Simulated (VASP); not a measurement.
Level of theory: PBE GGA, VASP's PBE PAW potentials (set 64) (plane waves; VASP).

The input files of a VASP run:

**INCAR**
```
SYSTEM=MgI2
PREC=Accurate; ENCUT=300; LREAL=.FALSE.
LASPH=.TRUE.
EDIFF=1E-6; NELM=100; ALGO=Normal
LMAXMIX=4
ISMEAR=0; SIGMA=0.136
GGA=PE
ISIF=2
LWAVE=.FALSE.; LCHARG=.FALSE.
```

File KPOINTS:
```
kpoints
0
G
  9 9 1
0 0 0
```

### POSCAR
```
MgI2
4.2008210
  1.0000000000   0.0000000000   0.0000000000
 -0.5000001190   0.8660254745   0.0000000000
  0.0000000000   0.0000000000   4.1266019190
Mg I
1 2
Cart
 -0.0038540003   0.0023036278   2.0513627002
  0.0050984195   0.5856713778   2.4622071872
  0.4987539618   0.2780513350   1.6763371178
```

POTCAR, in this order: Mg I (PBE.64 set). Program: vasp_std.

The resulting files:

**OSZICAR**
```
       N       E                     dE             d eps       ncg     rms          rms(c)
DAV:   1     0.877792312086E+02    0.87779E+02   -0.36837E+03   984   0.604E+02
DAV:   2     0.226047182412E+01   -0.85519E+02   -0.80170E+02  1676   0.125E+02
DAV:   3    -0.755674090965E+01   -0.98172E+01   -0.97616E+01  1240   0.525E+01
DAV:   4    -0.787065196475E+01   -0.31391E+00   -0.31371E+00  1288   0.119E+01
DAV:   5    -0.787966451169E+01   -0.90125E-02   -0.90121E-02  1284   0.225E+00    0.383E+00
DAV:   6    -0.773858145142E+01    0.14108E+00   -0.16908E-01  1176   0.236E+00    0.262E+00
DAV:   7    -0.771419942501E+01    0.24382E-01   -0.22481E-01  1192   0.274E+00    0.612E-01
DAV:   8    -0.770857263256E+01    0.56268E-02   -0.24197E-02  1124   0.966E-01    0.413E-01
DAV:   9    -0.770864089765E+01   -0.68265E-04   -0.15629E-03  1296   0.291E-01    0.886E-02
DAV:  10    -0.770854142625E+01    0.99471E-04   -0.48135E-04  1164   0.116E-01    0.463E-02
DAV:  11    -0.770855952469E+01   -0.18098E-04   -0.23172E-05  1276   0.498E-02    0.229E-02
DAV:  12    -0.770857084716E+01   -0.11322E-04   -0.13545E-05  1268   0.308E-02    0.919E-03
DAV:  13    -0.770857360471E+01   -0.27575E-05   -0.21788E-06  1120   0.991E-03    0.704E-03
DAV:  14    -0.770858376601E+01   -0.10161E-04   -0.11464E-06   908   0.650E-03    0.249E-03
DAV:  15    -0.770859644509E+01   -0.12679E-04   -0.15694E-06   976   0.662E-03    0.371E-03
DAV:  16    -0.770860586687E+01   -0.94218E-05   -0.60266E-07   872   0.544E-03    0.284E-03
DAV:  17    -0.770861148278E+01   -0.56159E-05   -0.42592E-07   876   0.338E-03    0.477E-03
DAV:  18    -0.770861538990E+01   -0.39071E-05   -0.10330E-07   864   0.197E-03    0.382E-03
DAV:  19    -0.770861676972E+01   -0.13798E-05   -0.42327E-08   916   0.126E-03    0.247E-03
DAV:  20    -0.770861758079E+01   -0.81108E-06   -0.30086E-08   840   0.106E-03
   1 F= -.77086176E+01 E0= -.77086176E+01  d E =-.219022E-10
```

File OUTCAR:
```
------------------------ aborting loop because EDIFF is reached ----------------------------------------
  FORCE on cell =-STRESS in cart. coord.  units (eV):
  Direction    XX          YY          ZZ          XY          YZ          ZX
  --------------------------------------------------------------------------------------
  Total        0.2568257      0.2013063      0.3586790     -0.0180855     -0.2436493     -0.0514808
  in kB        1.5531852      1.2174251      2.1691556     -0.1093742     -1.4734997     -0.3113367
  external PRESSURE =       1.6465886 kB  Pullay stress =       0.0000000 kB
  volume of cell :      264.93
      direct lattice vectors                 reciprocal lattice vectors
     4.200821000  0.000000000  0.000000000     0.238048705  0.137437506  0.000000000
    -2.100411000  3.638018000  0.000000000     0.000000000  0.274874946  0.000000000
     0.000000000  0.000000000 17.335116000     0.000000000  0.000000000  0.057686375
 POSITION                                       TOTAL-FORCE (eV/Angst)
 -----------------------------------------------------------------------------------
      4.18463      0.00968      8.61741         0.054253     -0.054290      0.472070
      0.02142      2.46030     10.34329        -0.041521     -0.047954     -0.113463
      2.09518      1.16804      7.04199        -0.012732      0.102244     -0.358607
 -----------------------------------------------------------------------------------
    total drift:                               -0.000069     -0.000047     -0.000274
  FREE ENERGIE OF THE ION-ELECTRON SYSTEM (eV)
  ---------------------------------------------------
  free  energy   TOTEN  =        -7.7086175808 eV

  energy  without entropy=       -7.7086175808  energy(sigma->0) =       -7.70861758
```
(Selected blocks of OUTCAR.)

The cell holds a wide vacuum, so values per volume refer to the whole cell.

The cell is a sheet with vacuum, built from a generated structure.
